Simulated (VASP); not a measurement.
A cell of Mo (bcc) near equilibrium:

```
CELL_PARAMETERS angstrom
     -1.58000     1.58000     1.58000
      1.58000    -1.58000     1.58000
      1.58000     1.58000    -1.58000
ATOMIC_POSITIONS crystal
  Mo 0.00000 0.00000 0.00000
```

Level of theory: PBE GGA, VASP's PBE PAW potentials (set 64) (plane waves; VASP).

```json
[
 {"run": "as it is", "ΔE (meV/atom)": "0.0", "σxx": "0.50", "σyy": "0.50", "σzz": "0.50", "largest shear component, with its sign (GPa)": "0.00", "largest force (eV/Å)": "0.000"},
 {"run": "after one change", "ΔE (meV/atom)": "11.5", "σxx": "3.72", "σyy": "10.98", "σzz": "3.72", "largest shear component, with its sign (GPa)": "0.00", "largest force (eV/Å)": "0.000"}
]
```
Stress is in GPa, positive when the cell is compressed.

**Question.** Name the change that produced these shifts.
(A) uniaxial strain of -1.5 % along y
(B) isotropic strain of -0.5 %
(C) isotropic strain of -1.5 %
(D) uniaxial strain of -2.0 % along y

**Answer.** D, uniaxial strain of -2.0 % along y

The compound is Mo in the bcc structure.
